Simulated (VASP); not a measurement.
```
CELL_PARAMETERS angstrom
     -2.18165     2.18165     5.59734
      2.18165    -2.18165     5.59734
      2.18165     2.18165    -5.59734
ATOMIC_POSITIONS crystal
  Eu 0.00000 0.00000 0.00000
  Al 0.75000 0.25000 0.50000
  Al 0.25000 0.75000 0.50000
  Ga 0.61412 0.61412 0.00000
  Ga 0.38588 0.38588 0.00000
```

These are PBEsol GGA, VASP's PBE PAW potentials (set 64) (plane waves; VASP) values and carry that method's errors. Run with 300 eV cut-off, 5×5×5 Γ-centred mesh, Gaussian smearing of 0.27 eV, potentials Eu Al Ga_d.

At this cut-off the stress carries a Pulay error, which pulls relaxed volumes low. The run is spin-polarised; with one Eu in the cell, only ferromagnetic order is possible, and antiferromagnetic orders were not tried.

Problem. Predict the cell moment, energy per atom (σ→0), pressure, band gap (on the k-mesh) with the smallest direct gap where there is one.

Solution. 
```json
{
  "band gap (on the k-mesh)": "none (metal, semimetal or under 0.01 eV)",
  "cell_moment": "6.95 μB",
  "energy per atom (σ→0)": "-553.9 kJ/mol of atoms",
  "pressure": "-5.62 GPa"
}
```

Problem. Give the moment on each site (PAW-sphere projection).

Solution. 
```
site  moment (μB)
----  -----------
Eu1          6.56
Al2         -0.01
Al3         -0.01
Ga4         -0.01
Ga5         -0.01
```

The structure comes from a computed database's Al2EuGa2 entry (I4/mmm); how it stands against other phases isn't given here. The cell was not relaxed at this level. The k-mesh is coarse (spacing up to 0.41 per Å, 2π included), so the numbers may not be converged in it.
